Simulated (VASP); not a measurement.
All values below come from PBE GGA with D3 dispersion (zero damping), VASP's PBE PAW potentials (set 64) (plane waves; VASP 6.6.1).

Input for VASP

**INCAR**
```
# general
SYSTEM =MnO2
PREC   =Accurate
ENCUT  =520
LREAL  =F
LASPH  =T

# electronic loop
EDIFF  =1E-7
NELM   =100
ALGO   =Normal
LMAXMIX=4

# smearing
ISMEAR =1
SIGMA  =0.1

# functional
GGA    =PE
IVDW   =11

# spin
ISPIN  =2
MAGMOM =2.5 -2.5 -0.0 2*0.0 -0.0

# ions
IBRION =2
NSW    =30
ISIF   =4
EDIFFG =-0.01

# output
LWAVE  =F
LCHARG =F
LORBIT =10
```

POSCAR:
```
MnO2
1
    4.4163974131     0.0000000000     0.0000000000
    0.0000000000     4.4163974131     0.0000000000
    0.0000000000     0.0000000000     2.8695044277
Mn O
2 4
Direct
  0.0000000000   0.0000000000   1.0000000000
  0.5000000000   0.5000000000   0.5000000000
  0.3042097802   0.3042097802   0.0000000000
  0.8042097802   0.1957902198   0.5000000000
  0.1957902198   0.8042097802   0.5000000000
  0.6957902198   0.6957902198   1.0000000000
```

**KPOINTS**
```
Automatic
0
Gamma
7 7 11
```

POTCAR, in this order: Mn_pv O (PBE.64 set). Program: vasp_std.

Output

OSZICAR:
```
       N       E                     dE             d eps       ncg     rms          rms(c)
DAV:   1     0.650355593407E+03    0.65036E+03   -0.28694E+04  7368   0.201E+03
DAV:   2     0.203704467327E+02   -0.62999E+03   -0.59327E+03  7746   0.568E+02
DAV:   3    -0.608106991739E+02   -0.81181E+02   -0.79200E+02  9110   0.193E+02
DAV:   4    -0.640348575253E+02   -0.32242E+01   -0.30154E+01  8328   0.342E+01
DAV:   5    -0.640928289421E+02   -0.57971E-01   -0.57913E-01  7604   0.531E+00    0.437E+01
DAV:   6    -0.598922751886E+02    0.42006E+01   -0.17752E+02  9126   0.121E+02    0.567E+01
DAV:   7    -0.503726288165E+02    0.95196E+01   -0.13847E+02  9330   0.125E+02    0.200E+01
DAV:   8    -0.482989593387E+02    0.20737E+01   -0.92039E+00  7612   0.294E+01    0.812E+00
DAV:   9    -0.479069522232E+02    0.39201E+00   -0.20283E+00  9648   0.145E+01    0.312E+00
DAV:  10    -0.479225946431E+02   -0.15642E-01   -0.20209E-01  7578   0.373E+00    0.170E+00
DAV:  11    -0.479170681263E+02    0.55265E-02   -0.27248E-02  7700   0.196E+00    0.420E-01
DAV:  12    -0.479174272249E+02   -0.35910E-03   -0.33999E-03  8224   0.654E-01    0.228E-01
DAV:  13    -0.479173274265E+02    0.99798E-04   -0.31056E-04  9522   0.206E-01    0.932E-02
DAV:  14    -0.479173064282E+02    0.20998E-04   -0.73899E-05  8210   0.113E-01    0.322E-02
DAV:  15    -0.479173020629E+02    0.43654E-05   -0.74736E-05  8378   0.114E-01    0.211E-02
DAV:  16    -0.479173002556E+02    0.18073E-05   -0.13652E-05  7796   0.503E-02    0.803E-03
DAV:  17    -0.479173002479E+02    0.77289E-08   -0.14592E-06  9672   0.132E-02    0.200E-03
DAV:  18    -0.479173001352E+02    0.11267E-06   -0.26519E-07  5662   0.363E-03    0.149E-03
DAV:  19    -0.479173000844E+02    0.50800E-07   -0.15607E-08  3642   0.188E-03
   1 F= -.48653861E+02 E0= -.48653950E+02  d E =-.486539E+02  mag=    -0.0000
       N       E                     dE             d eps       ncg     rms          rms(c)
DAV:   1    -0.479173572681E+02   -0.57133E-04   -0.21437E-02  7200   0.105E+00    0.821E-02
DAV:   2    -0.479173386650E+02    0.18603E-04   -0.45956E-04  7540   0.195E-01    0.541E-02
DAV:   3    -0.479173300977E+02    0.85673E-05   -0.91115E-05  9782   0.128E-01    0.395E-02
DAV:   4    -0.479173189787E+02    0.11119E-04   -0.30164E-05  9772   0.692E-02    0.151E-02
DAV:   5    -0.479173185895E+02    0.38925E-06   -0.30283E-06  8086   0.188E-02    0.650E-03
DAV:   6    -0.479173186001E+02   -0.10591E-07   -0.34107E-07  6348   0.466E-03
   2 F= -.48653923E+02 E0= -.48654012E+02  d E =-.626357E-04  mag=    -0.0000
```

### OUTCAR
```
------------------------ aborting loop because EDIFF is reached ----------------------------------------
 Edisp (eV)   -0.73660
  FORCE on cell =-STRESS in cart. coord.  units (eV):
  Direction    XX          YY          ZZ          XY          YZ          ZX
  --------------------------------------------------------------------------------------
  Total       0.05822     0.05822     0.00566     0.00000     0.00000     0.00000
  in kB       1.66665     1.66665     0.16209     0.00000     0.00000     0.00000
  external pressure =        1.17 kB  Pullay stress =        0.00 kB
  volume of cell :       55.97
      direct lattice vectors                 reciprocal lattice vectors
     4.417330998  0.000000000  0.000000000     0.226381043  0.000000000  0.000000000
     0.000000000  4.417330998  0.000000000     0.000000000  0.226381043  0.000000000
     0.000000000  0.000000000  2.868291639     0.000000000  0.000000000  0.348639583
 POSITION                                       TOTAL-FORCE (eV/Angst)
 -----------------------------------------------------------------------------------
      0.00000      0.00000      2.86829         0.000000      0.000000      0.000000
      2.20867      2.20867      1.43415         0.000000      0.000000      0.000000
      1.34313      1.34313      0.00000         0.000394      0.000394      0.000000
      3.55180      0.86554      1.43415         0.000394     -0.000394      0.000000
      0.86554      3.55180      1.43415        -0.000394      0.000394      0.000000
      3.07420      3.07420      2.86829        -0.000394     -0.000394      0.000000
 -----------------------------------------------------------------------------------
    total drift:                               -0.000000      0.000000      0.000000
  FREE ENERGIE OF THE ION-ELECTRON SYSTEM (eV)
  ---------------------------------------------------
  free  energy   TOTEN  =       -48.6539232530 eV

  energy  without entropy=      -48.6541909388  energy(sigma->0) =      -48.65401248

 total charge

# of ion       s       p       d       tot
------------------------------------------
    1        0.350   6.459   4.908  11.717
    2        0.350   6.459   4.908  11.717
    3        1.569   3.455   0.000   5.024
    4        1.569   3.455   0.000   5.024
    5        1.569   3.455   0.000   5.024
    6        1.569   3.455   0.000   5.024
--------------------------------------------------
tot          6.976  26.738   9.816  43.530

 magnetization (x)

# of ion       s       p       d       tot
------------------------------------------
    1        0.013   0.021   2.479   2.512
    2       -0.013  -0.021  -2.479  -2.512
    3       -0.001  -0.048   0.000  -0.049
    4        0.001   0.048   0.000   0.049
    5        0.001   0.048   0.000   0.049
    6       -0.001  -0.048   0.000  -0.049
--------------------------------------------------
tot          0.000   0.000   0.000   0.000

 reached required accuracy - stopping structural energy minimisation
```
(Selected blocks of OUTCAR.)

File CONTCAR:
```
MnO2
   1.00000000000000
     4.4173309983855384    0.0000000000000000    0.0000000000000000
     0.0000000000000000    4.4173309983855384    0.0000000000000000
     0.0000000000000000    0.0000000000000000    2.8682916392441711
  Mn              O
     2     4
Direct
     0.0000000000000000    0.0000000000000000    1.0000000000000000
     0.5000000000000000    0.5000000000000000    0.5000000000000000
     0.3040592244969021    0.3040592244969021    0.0000000000000000
     0.8040592244969021    0.1959407755030979    0.5000000000000000
     0.1959407755030979    0.8040592244969021    0.5000000000000000
     0.6959407755030979    0.6959407755030979    1.0000000000000000
```

OUTCAR:
```
 val. band max:        5.2533443746   @ k =   0.1429   0.1429   0.0909

 cond. band min:       5.2759388753   @ k =   0.4286   0.2857   0.0000


 Fermi energy:         5.2630668001

 spin component 1

 k-point     1 :       0.0000    0.0000    0.0000
  band No.  band energies     occupation
      1     -45.3256      1.00000
      2     -45.2400      1.00000
      3     -45.1599      1.00000
      4     -42.4995      1.00000
      5     -42.4598      1.00000
      6     -42.4297      1.00000
      7     -14.5914      1.00000
      8     -12.7492      1.00000
      9     -12.4435      1.00000
     10     -12.3434      1.00000
     11      -2.4476      1.00000
     12      -1.5994      1.00000
     13      -0.9835      1.00000
     14      -0.3485      1.00000
     15       0.0883      1.00000
     16       1.3036      1.00000
     17       1.3808      1.00000
     18       1.8821      1.00000
     19       2.9477      1.00000
     20       3.0061      1.00000
     21       3.6581      1.00000
     22       3.6838      1.00000
     23       4.1499      1.00000
     24       4.2159      1.00000
     25       4.8475      1.00000
     26       5.0539      1.00589
     27       5.6356     -0.00000
     28       6.4001     -0.00000
     29       7.2256     -0.00000
     30       8.4097      0.00000

 k-point     2 :       0.1429    0.0000    0.0000
  band No.  band energies     occupation
      1     -45.3256      1.00000
      2     -45.2400      1.00000
      3     -45.1599      1.00000
      4     -42.4995      1.00000
      5     -42.4599      1.00000
      6     -42.4298      1.00000
      7     -14.5135      1.00000
      8     -12.8443      1.00000
      9     -12.4498      1.00000
     10     -12.3610      1.00000
     11      -2.3063      1.00000
     12      -1.5320      1.00000
     13      -0.8499      1.00000
     14      -0.3446      1.00000
     15       0.1119      1.00000
     16       1.1398      1.00000
...
```

The compound is MnO2 in the rutile structure. This run relaxes the cell's shape and the ions at fixed volume, with the moments of the two Mn atoms antiparallel. The result is a metal: band 26 is filled at some k-points and empty at others, so the printed band edges are only the mesh's levels next to the Fermi energy, not a gap. Symmetry was kept, so distortions that lower it aren't found.
